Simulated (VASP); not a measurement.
# NiMoIrPdW (P3m1) in VASP: notebook, part 3 of 3

VASP 6.6.1. The steps go on from the part before.

### Step 4. Single point, r2SCAN+rVV10, collinear spin, ferromagnetic start

This run uses another cell than the first one, of 14.49 Å³/atom.

POSCAR reads:

```
NiMoIrPdW
1.0
    2.7361958004      0.0000000000      0.0000000000
   -1.3680979002      2.3696150729      0.0000000000
    0.0000000000      0.0000000000     11.1737400305
Ni Mo Pd Ir W
1 1 1 1 1
Direct
    0.0000000000      0.0000000000      0.7107238388
    0.6666666667      0.3333333333      0.2954825734
    0.6666666667      0.3333333333      0.8976545225
    0.0000000000      0.0000000000      0.1034840421
    0.6666666667      0.3333333333      0.5303350233
```

INCAR.step1 reads:

```
SYSTEM = NiMoIrPdW
PREC = Accurate
ENCUT = 520
ISMEAR = -1
SIGMA = 0.05
LREAL = .FALSE.
LASPH = .TRUE.
NELM = 150
ISPIN = 2
MAGMOM = 1 1 0 0.6 0
LMAXMIX = 4
NBANDS = 40
GGA = PE
ALGO = Normal
EDIFF = 1E-4
LWAVE = .TRUE.
LCHARG = .FALSE.
```

INCAR.step2 reads:

```
SYSTEM = NiMoIrPdW
PREC = Accurate
ENCUT = 520
EDIFF = 1E-7
ISMEAR = -1
SIGMA = 0.05
LREAL = .FALSE.
LASPH = .TRUE.
NELM = 150
ALGO = Normal
ISIF = 2
LWAVE = .FALSE.
LCHARG = .FALSE.
ISPIN = 2
MAGMOM = 1 1 0 0.6 0
LORBIT = 11
LMAXMIX = 4
METAGGA = R2SCAN
LMIXTAU = .TRUE.
LUSE_VDW = .TRUE.
IVDW_NL = 2
BPARAM = 11.95
CPARAM = 0.0093
NBANDS = 40
ISTART = 1
```

KPOINTS reads:

```
regular mesh
0
G
  8 8 2
  0 0 0
```

Potentials or basis: VASP PAW PBE potentials, release 64 (Ni, Mo_sv, Pd, Ir, W_sv).

Started as:

```console
cat potpaw_PBE.64/Ni/POTCAR potpaw_PBE.64/Mo_sv/POTCAR potpaw_PBE.64/Pd/POTCAR potpaw_PBE.64/Ir/POTCAR potpaw_PBE.64/W_sv/POTCAR > POTCAR
cp INCAR.step1 INCAR
mpirun -np 1 vasp_std > vasp.out
cp INCAR.step2 INCAR
mpirun -np 1 vasp_std > vasp.out
```

OUTCAR:

```text
SYSTEM = NiMoIrPdW
   PREC = Accurate
   ENCUT = 520
   EDIFF = 1E-7
   ISMEAR = -1
   LREAL = .FALSE.
   LASPH = .TRUE.
   NELM = 150
   ISIF = 2
   ISPIN = 2
   LORBIT = 11
   METAGGA = R2SCAN
   IVDW_NL = 2
   BPARAM = 11.95
   ISTART = 1

 ion  position               nearest neighbor table
   1  0.000  0.000  0.711-   5 2.56   5 2.56   5 2.56   3 2.62   3 2.62   3 2.62
   2  0.667  0.333  0.295-   5 2.62   4 2.66   4 2.66   4 2.66
   3  0.667  0.333  0.898-   1 2.62   1 2.62   1 2.62   4 2.79   4 2.79   4 2.79
   4  0.000  0.000  0.103-   2 2.66   2 2.66   2 2.66   3 2.79   3 2.79   3 2.79
   5  0.667  0.333  0.530-   1 2.56   1 2.56   1 2.56   2 2.62

  LATTYP: Found a hexagonal cell.
 ALAT       =     2.7361958004
 C/A-ratio  =     4.0836770632

  Lattice vectors:

 A1 = (   2.7361958004,   0.0000000000,   0.0000000000)
 A2 = (  -1.3680979002,   2.3696150729,   0.0000000000)
 A3 = (   0.0000000000,   0.0000000000,  11.1737400305)

Analysis of symmetry for initial positions (statically):
=====================================================================
 Subroutine PRICEL returns:
 Original cell was already a primitive cell.

 Routine SETGRP: Setting up the symmetry group for a
 hexagonal supercell.

 Subroutine GETGRP returns: Found  6 space group operations
 (whereof  6 operations were pure point group operations)
 out of a pool of 24 trial point group operations.

The static configuration has the point symmetry C_3v.

Analysis of symmetry for dynamics (positions and initial velocities):
=====================================================================
 Subroutine PRICEL returns:
 Original cell was already a primitive cell.

 Routine SETGRP: Setting up the symmetry group for a
 hexagonal supercell.

 Subroutine GETGRP returns: Found  6 space group operations
 (whereof  6 operations were pure point group operations)
 out of a pool of 24 trial point group operations.

[... 165 lines left out ...]

 val. band max:       10.3264602141   @ k =   0.5000   0.0000   0.5000
 cond. band min:      10.4186161226   @ k =   0.0000   0.0000   0.5000
 fundamental gap:      0.0921559085
 Fermi energy:        10.3930137809

 spin component 1

 k-point     1 :       0.0000    0.0000    0.0000
  band No.  band energies     occupation
      1     -65.3837      1.00000
      2     -52.5920      1.00000
      3     -29.1141      1.00000
      4     -28.2630      1.00000
      5     -28.2630      1.00000
      6     -25.9668      1.00000
[... 849 lines left out ...]
     39      19.1644      0.00000
     40      19.5570      0.00000
 Fermi energy:        10.3930137809

 spin component 2

 k-point     1 :       0.0000    0.0000    0.0000
  band No.  band energies     occupation
      1     -65.3837      1.00000
      2     -52.5920      1.00000
      3     -29.1141      1.00000
      4     -28.2630      1.00000
      5     -28.2630      1.00000
      6     -25.9668      1.00000
[... 849 lines left out ...]
     39      19.1645      0.00000
     40      19.5570      0.00000

------------------------ aborting loop because EDIFF is reached ----------------------------------------

  FORCE on cell =-STRESS in cart. coord.  units (eV):
  Direction    XX          YY          ZZ          XY          YZ          ZX
  --------------------------------------------------------------------------------------
  -------------------------------------------------------------------------------------
  Total        0.8693094      0.8693094      0.9089605      0.0000000     -0.0000000      0.0000000
  in kB       19.2247816     19.2247816     20.1016672      0.0000000     -0.0000000      0.0000000
  external PRESSURE =      19.5170768 kB  Pullay stress =       0.0000000 kB

 VOLUME and BASIS-vectors are now :
 -----------------------------------------------------------------------------
  energy-cutoff  :      520.00
  volume of cell :       72.45
      direct lattice vectors                 reciprocal lattice vectors
     2.736195800  0.000000000  0.000000000     0.365470921  0.211004735  0.000000000
    -1.368097900  2.369615073  0.000000000     0.000000000  0.422009470  0.000000000
     0.000000000  0.000000000 11.173740030     0.000000000  0.000000000  0.089495549

 POSITION                                       TOTAL-FORCE (eV/Angst)
 -----------------------------------------------------------------------------------
      0.00000      0.00000      7.94144         0.000000     -0.000000      0.059863
      1.36810      0.78987      3.30165        -0.000000      0.000000      0.074364
      1.36810      0.78987     10.03016        -0.000000      0.000000     -0.044174
      0.00000      0.00000      1.15630        -0.000000      0.000000     -0.060938
      1.36810      0.78987      5.92583        -0.000000      0.000000     -0.029116
 -----------------------------------------------------------------------------------
    total drift:                               -0.000002      0.000001      0.002330

  FREE ENERGIE OF THE ION-ELECTRON SYSTEM (eV)
  ---------------------------------------------------
  free  energy   TOTEN  =      -162.2017691765 eV

  energy  without entropy=     -162.1715849773  energy(sigma->0) =     -162.18667708

 total charge

# of ion       s       p       d       tot
------------------------------------------
    1        0.485   0.464   8.364   9.313
    2        2.375   6.199   3.998  12.571
    3        0.541   0.516   8.531   9.588
    4        0.702   0.683   6.989   8.374
    5        2.439   6.297   3.396  12.131
--------------------------------------------------
tot          6.542  14.158  31.277  51.977

 magnetization (x)

# of ion       s       p       d       tot
------------------------------------------
    1        0.000   0.000   0.000   0.000
    2       -0.000  -0.000  -0.000  -0.000
    3        0.000   0.000   0.000   0.000
    4       -0.000  -0.000  -0.000  -0.000
    5        0.000  -0.000   0.000   0.000
--------------------------------------------------
tot          0.000  -0.000   0.000   0.000
```

OSZICAR.step1:

```text
N       E                     dE             d eps       ncg     rms          rms(c)
DAV:   1     0.648836394806E+03    0.64884E+03   -0.28990E+04  3216   0.163E+03
DAV:   2    -0.448453450570E+01   -0.65332E+03   -0.62492E+03  3360   0.485E+02
DAV:   3    -0.451575900923E+02   -0.40673E+02   -0.37697E+02  3688   0.129E+02
DAV:   4    -0.461237690408E+02   -0.96618E+00   -0.95926E+00  3696   0.208E+01
DAV:   5    -0.461454963571E+02   -0.21727E-01   -0.21724E-01  4128   0.306E+00    0.351E+01
DAV:   6    -0.680748026035E+02   -0.21929E+02   -0.19235E+02  4000   0.173E+02    0.500E+01
DAV:   7    -0.466823362040E+02    0.21392E+02   -0.49203E+01  4208   0.480E+01    0.207E+01
DAV:   8    -0.493866620574E+02   -0.27043E+01   -0.43430E+01  4304   0.102E+02    0.373E+01
DAV:   9    -0.436406380406E+02    0.57460E+01   -0.44550E+01  4696   0.381E+01    0.917E+00
DAV:  10    -0.422361960764E+02    0.14044E+01   -0.72832E+00  4384   0.165E+01    0.508E+00
DAV:  11    -0.423921516618E+02   -0.15596E+00   -0.18030E+00  4392   0.114E+01    0.457E+00
DAV:  12    -0.422753060414E+02    0.11685E+00   -0.12478E+00  3928   0.630E+00    0.354E+00
DAV:  13    -0.422055919795E+02    0.69714E-01   -0.27103E-01  4528   0.556E+00    0.143E+00
DAV:  14    -0.422099791348E+02   -0.43872E-02   -0.37060E-02  4472   0.168E+00    0.107E+00
DAV:  15    -0.422052875519E+02    0.46916E-02   -0.26593E-02  4240   0.183E+00    0.352E-01
DAV:  16    -0.422057496535E+02   -0.46210E-03   -0.87335E-03  4128   0.709E-01    0.352E-01
DAV:  17    -0.422052696646E+02    0.47999E-03   -0.32446E-03  3696   0.616E-01    0.692E-02
DAV:  18    -0.422052984100E+02   -0.28745E-04   -0.12998E-04  2072   0.911E-02
   1 F= -.42205298E+02 E0= -.42186668E+02  d E =-.372607E-01  mag=     0.0064
```

Wall time 17 min (1 thread of Intel Xeon 8259CL, shared host); peak memory 0.44 GiB.

What came out:

```
Free energy                                           : -162.2018 eV
Pressure                                              : 2.0 GPa
Largest force                                         : 0.074 eV/Å
Net moment                                            : 0.00 μB per cell
Valence electrons inside the program's atomic spheres : Ni 9.31; Mo 12.57; Pd 9.59; Ir 8.37; W 12.13
```

Forces on the atoms (eV/Å):
```
Ni   0.000  0.000  0.060
Mo   0.000  0.000  0.074
Pd   0.000  0.000 -0.044
Ir   0.000  0.000 -0.061
W    0.000  0.000 -0.029
```

Stress tensor (GPa, compression positive):
```
1.92 0.00 0.00
0.00 1.92 0.00
0.00 0.00 2.01
```

Levels at points of the mesh, in eV from the Fermi level:
Spin up:
```tsv
k point	band 26	band 27	band 28	band 29	band 30	band 31
(0.00, 0.00, 0.00)	-1.56	-1.09	-0.94	-0.94	-0.10	-0.10
(0.50, 0.00, 0.00)	-0.42	-0.07	1.07	1.11	1.37	2.18
(0.00, 0.00, 0.50)	-1.46	-1.21	-1.04	-1.04	0.03	0.03
(0.50, 0.00, 0.50)	-0.07	0.23	0.85	1.14	1.28	1.47
```
Spin down:
```tsv
k point	band 24	band 25	band 26	band 27	band 28	band 29	band 30	band 31	band 32	band 33
(0.00, 0.00, 0.00)	-1.70	-1.56	-1.56	-1.09	-0.94	-0.94	-0.10	-0.10	0.14	0.27
(0.50, 0.00, 0.00)	-0.64	-0.52	-0.42	-0.07	1.07	1.11	1.37	2.18	2.23	3.18
(0.00, 0.00, 0.50)	-1.72	-1.46	-1.46	-1.21	-1.04	-1.04	0.03	0.03	0.19	0.19
(0.50, 0.00, 0.50)	-0.53	-0.42	-0.07	0.23	0.85	1.14	1.28	1.47	2.76	3.09
```

Caveat: the PAW data sets were made with another functional, which shifts forces and pressure a little; spin-orbit coupling is left out, which moves the levels of the heavy elements.

### Step 5. Summary

```csv
level,potentials or basis,cell,cutoff (eV),gap on the mesh (eV),pressure (GPa),moment (μB),largest force (eV/Å)
LDA,"VASP PAW LDA potentials, release 64 (Ni, Mo_sv, Pd, Ir, W_sv)","a = 2.761, b = 2.761, c = 11.341 Å, angles 90.0, 90.0, 120.0°, 5 atoms, atomic positions A",520,none,-13.0,0.00,0.29
BLYP,"VASP PAW PBE potentials, release 64 (Ni_sv_GW, Mo_sv, Pd_sv_GW, Ir_sv_GW, W_sv)","a = 2.809, b = 2.809, c = 11.482 Å, angles 90.0, 90.0, 120.0°, 5 atoms, atomic positions B",590,none,-0.2,0.00,0.03
r2SCAN+rVV10,"VASP PAW PBE potentials, release 64 (Ni, Mo_sv, Pd, Ir, W_sv)","a = 2.736, b = 2.736, c = 11.174 Å, angles 90.0, 90.0, 120.0°, 5 atoms, atomic positions C",520,none,2.0,0.00,0.07
```

Alike in all rows: task single point; spin collinear, ferromagnetic start; k mesh 8 × 8 × 2; smearing fermi-dirac 0.05 eV.

Caveats: spin-orbit coupling is left out, which moves the levels of the heavy elements; the PAW data sets were made with another functional, which shifts forces and pressure a little (at least some runs); the cell stands under tension (at least some runs).

Absolute energies hang on the potentials; compare differences alone.
